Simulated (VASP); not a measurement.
Level of theory: PBEsol GGA, VASP's PBE PAW potentials (set 64) (plane waves; VASP 6.6.1).

Input for VASP

KPOINTS:
```
Automatic
0
Gamma
8 8 2
```

INCAR:
```
ALGO=Normal
EDIFF=1E-6
EDIFFG=-0.02
ENCUT=500
GGA=PS
IBRION=2
ISIF=3
ISMEAR=0
LASPH=.TRUE.
LCHARG=.FALSE.
LMAXMIX=4
LREAL=.FALSE.
LWAVE=.FALSE.
NELM=100
NSW=40
PREC=Accurate
PSTRESS=200
SIGMA=0.05
SYSTEM=MoSe2
```

POSCAR:
```
MoSe2
1
    1.5557749574    -2.6946828096     0.0000000000
    1.5557749574     2.6946828096    -0.0000000000
   -0.0000000000     0.0000000000    11.6664032416
Mo Se
2 4
Direct
  0.3333330000   0.6666670000   0.2500000000
  0.6666670000   0.3333330000   0.7500000000
  0.3333330000   0.6666670000   0.8944064583
  0.6666670000   0.3333330000   0.3944064583
  0.6666670000   0.3333330000   0.1055935417
  0.3333330000   0.6666670000   0.6055935417
```

POTCAR, in this order: Mo_sv Se (PBE.64 set). Program: vasp_std.

Output of the run:

### OUTCAR
```
 ion  position               nearest neighbor table
   1  0.333  0.667  0.250-   4 2.46   5 2.46   4 2.46   5 2.46   4 2.46   5 2.46
   2  0.667  0.333  0.750-   3 2.46   6 2.46   3 2.46   6 2.46   3 2.46   6 2.46
   3  0.333  0.667  0.894-   2 2.46   2 2.46   2 2.46
   4  0.667  0.333  0.394-   1 2.46   1 2.46   1 2.46
   5  0.667  0.333  0.106-   1 2.46   1 2.46   1 2.46
   6  0.333  0.667  0.606-   2 2.46   2 2.46   2 2.46
  LATTYP: Found a hexagonal cell.
 ALAT       =     3.1115512470
 C/A-ratio  =     3.7493848938
 Subroutine PRICEL returns:
 Original cell was already a primitive cell.
 Subroutine GETGRP returns: Found 24 space group operations
The static configuration has the point symmetry D_3d.
 The point group associated with its full space group is D_6h.
The dynamic configuration has the point symmetry D_3d.
 Subroutine INISYM returns: Found 24 space group operations
 Subroutine IBZKPT returns following result:
 Found     20 irreducible k-points:

 Following reciprocal coordinates:
            Coordinates               Weight
  0.000000  0.000000  0.000000      1.000000
  0.125000  0.000000  0.000000      6.000000
  0.250000  0.000000  0.000000      6.000000
  0.375000  0.000000  0.000000      6.000000
  0.500000  0.000000  0.000000      3.000000
  0.125000  0.125000  0.000000      6.000000
  0.250000  0.125000  0.000000     12.000000
  0.375000  0.125000  0.000000     12.000000
  0.250000  0.250000  0.000000      6.000000
  0.375000  0.250000  0.000000      6.000000
  0.000000  0.000000  0.500000      1.000000
  0.125000  0.000000  0.500000      6.000000
  0.250000  0.000000  0.500000      6.000000
  0.375000  0.000000  0.500000      6.000000
  0.500000  0.000000  0.500000      3.000000
  0.125000  0.125000  0.500000      6.000000
  0.250000  0.125000  0.500000     12.000000
  0.375000  0.125000  0.500000     12.000000
  0.250000  0.250000  0.500000      6.000000
  0.375000  0.250000  0.500000      6.000000
   k-points           NKPTS =     20   k-points in BZ     NKDIM =     20   number of bands    NBANDS=     31
   number of dos      NEDOS =    301   number of ions     NIONS =      6
   total plane-waves  NPLWV =  51840
   dimension x,y,z NGX =    24 NGY =   24 NGZ =   90
   dimension x,y,z NGXF=    48 NGYF=   48 NGZF=  180
   ions per type =               2   4
   PREC   = accura    normal or accurate (medium, high low for compatibility)
   ISTART =      0    job   : 0-new  1-cont  2-samecut
   ICHARG =      2    charge: 1-file 2-atom 10-const
   ISPIN  =      1    spin polarized calculation?
   LNONCOLLINEAR =      F non collinear calculations
   LSORBIT =      F    spin-orbit coupling
   INIWAV =      1    electr: 0-lowe 1-rand  2-diag
   ENCUT  =  500.0 eV  36.75 Ry    6.06 a.u.   5.67  5.67 21.27*2*pi/ulx,y,z
   NELM   =    100;   NELMIN=  2; NELMDL= -5     # of ELM steps
   EDIFF  = 0.1E-05   stopping-criterion for ELM
   LREAL  =      F    real-space projection
   NLSPLINE    = F    spline interpolate recip. space projectors
   LMAXMIX     =    4 max onsite mixed and CHGCAR
   VOSKOWN=      0    Vosko Wilk Nusair interpolation
   EDIFFG = -.2E-01   stopping-criterion for IOM
   NSW    =     40    number of steps for IOM
   NBLOCK =      1;   KBLOCK =     40    inner block; outer block
   IBRION =      2    ionic relax: 0-MD 1-quasi-New 2-CG
   NFREE  =      1    steps in history (QN), initial steepest desc. (CG)
   ISIF   =      3    stress and relaxation
   ISYM   =      2    0-nonsym 1-usesym 2-fastsym
   TEIN   =    0.0    initial temperature
   TEBEG  =    0.0;   TEEND  =   0.0 temperature during run
   SMASS  =  -3.00    Nose mass-parameter (am)
   PSTRESS=  200.0 pullay stress
   NELECT =      52.0000    total number of electrons
   EFERMI =   0.00;   METHOD = LEGACY
...
```

OSZICAR:
```
       N       E                     dE             d eps       ncg     rms          rms(c)
DAV:   1     0.453692210263E+03    0.45369E+03   -0.29039E+04  1376   0.157E+03
DAV:   2    -0.190528614407E+02   -0.47275E+03   -0.46237E+03  1534   0.401E+02
DAV:   3    -0.434656070246E+02   -0.24413E+02   -0.24228E+02  1580   0.779E+01
DAV:   4    -0.439309816225E+02   -0.46537E+00   -0.46377E+00  1481   0.102E+01
DAV:   5    -0.439395640369E+02   -0.85824E-02   -0.85794E-02  1576   0.125E+00    0.328E+01
DAV:   6    -0.426514099384E+02    0.12882E+01   -0.89017E+00  1438   0.169E+01    0.100E+01
DAV:   7    -0.425217893121E+02    0.12962E+00   -0.61138E+00  1382   0.111E+01    0.753E+00
DAV:   8    -0.422033900872E+02    0.31840E+00   -0.15925E+00  1517   0.646E+00    0.194E+00
DAV:   9    -0.422085397674E+02   -0.51497E-02   -0.92952E-02  1512   0.147E+00    0.110E+00
DAV:  10    -0.422040581501E+02    0.44816E-02   -0.27639E-02  1521   0.101E+00    0.121E-01
DAV:  11    -0.422041191629E+02   -0.61013E-04   -0.79927E-04  1473   0.163E-01    0.379E-02
DAV:  12    -0.422040994059E+02    0.19757E-04   -0.12845E-04  1535   0.649E-02    0.174E-02
DAV:  13    -0.422041012414E+02   -0.18355E-05   -0.10240E-05  1369   0.156E-02    0.623E-03
DAV:  14    -0.422041012268E+02    0.14599E-07   -0.13489E-06   988   0.648E-03
   1 F= -.29993394E+02 E0= -.29993385E+02  d E =-.299934E+02
```

File OUTCAR:
```
------------------------ aborting loop because EDIFF is reached ----------------------------------------
  FORCE on cell =-STRESS in cart. coord.  units (eV):
  Direction    XX          YY          ZZ          XY          YZ          ZX
  --------------------------------------------------------------------------------------
  Total       12.2428249     12.2428389     12.2092504     -0.0000000      0.0000000     -0.0000000
  in kB      200.5260569    200.5262859    199.9761378     -0.0000000      0.0000000     -0.0000000
  external PRESSURE =       0.3428269 kB  Pullay stress =     200.0000000 kB
  volume of cell :       97.82
      direct lattice vectors                 reciprocal lattice vectors
     1.555774957 -2.694682810  0.000000000     0.321383242 -0.185550595  0.000000000
     1.555774957  2.694682810  0.000000000     0.321383242  0.185550595  0.000000000
     0.000000000  0.000000000 11.666403242     0.000000000  0.000000000  0.085716221
  FREE ENERGIE OF THE ION-ELECTRON SYSTEM (eV)
  ---------------------------------------------------
  free  energy   TOTEN  =       -42.2041012268 eV

  energy  without entropy=      -42.2040827232  energy(sigma->0) =      -42.20409198
  enthalpy is  TOTEN    =       -29.9933939323 eV   P V=       12.2107072945

 reached required accuracy - stopping structural energy minimisation
```
(Selected blocks of OUTCAR.)

Without a dispersion term in the relaxation, distances and binding between the weakly bound layers, chains or molecules are unreliable, and so is what depends on them.

The compound is MoSe2 in the 2H layered structure. It was relaxed first under an external pressure of 20 GPa.
